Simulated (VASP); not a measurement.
A 63-atom supercell of InP (zinc blende) holds In vacancy in charge state +2. It is relaxed twice, with the total moment held at 1 and at 3 μB. Level of theory: PBE GGA, VASP's PBE PAW potentials (set 64) (plane waves; VASP). Run with PREC = Normal, LREAL = Auto, ISYM = 0, NELECT = 251.0, EDIFF = 1E-5, 400 eV cut-off, 1×1×1 Γ-centred mesh, Gaussian smearing of 0.050 eV, potentials In P.

The cell is charged, with a uniform compensating background. The supercell is sampled at Γ alone, which is coarse: total energies, pressure and levels can be off, energies of defects by several tenths of an eV.

Problem. Which spin state lies lower, and by how much?

Solution. The state with 1 μB lies lower, by 0.24 eV.

The cell is a supercell with a defect, built from InP (zinc blende).
